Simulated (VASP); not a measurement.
The system is PdAu4.

```
Pd Au
1.0
    -2.81421    2.81421    2.81421
     2.81421   -2.81421    2.81421
     2.81421    2.81421   -2.81421
Pd Au
1 4
Direct
  0.00000 0.00000 0.00000
  0.50000 0.50000 0.50000
  0.50000 0.00000 0.00000
  0.00000 0.00000 0.50000
  0.00000 0.50000 0.00000
```

The cell was built by a generator and needn't be a form met in nature.

Base run:

```yaml
Program: VASP 6.6.1
Functional: r2SCAN
Potentials_or_basis: VASP PAW PBE potentials, release 64 (Pd, Au)
Cutoff: 520 eV
k_mesh: 5 × 5 × 5
Occupations: fermi-dirac, width 0.1 eV
Spin: no spin polarisation
```

Its results: band gap on the k mesh none (metal or under the smearing width); pressure 31.3 GPa.

Task: The run is repeated on the same cell with these changes: functional from r2SCAN to PBEsol; further incar settings from ALGO = Normal; EDIFF = 1e-06; NBANDS = 35 to ALGO = Fast; EDIFF = 1e-07; NBANDS = 35. What comes out?

Result: Band gap on the k mesh none (metal or under the smearing width); pressure 25.6 GPa.

Caveats: the pressure on the cell as given is tens of GPa (some runs); the PAW data sets were made with another functional, which shifts forces and pressure a little (some runs); so large a pressure means that the cell lies far from this level's equilibrium, or that cutoff or potentials fall short (some runs); the potentials were made for another functional, which shifts forces and pressure (some runs).

Not every run made on this cell is shown here.

Wall times with 5 atoms in the input: PBEsol single point, 33 s; r2SCAN single point, 71 s. They ran on one MPI rank of Intel Xeon Platinum 8559C (Emerald Rapids). Launch command: `mpirun -np 1 vasp_std > vasp.out`. The times give a sense of scale, and aren't a controlled comparison. The hosts were shared with other jobs.
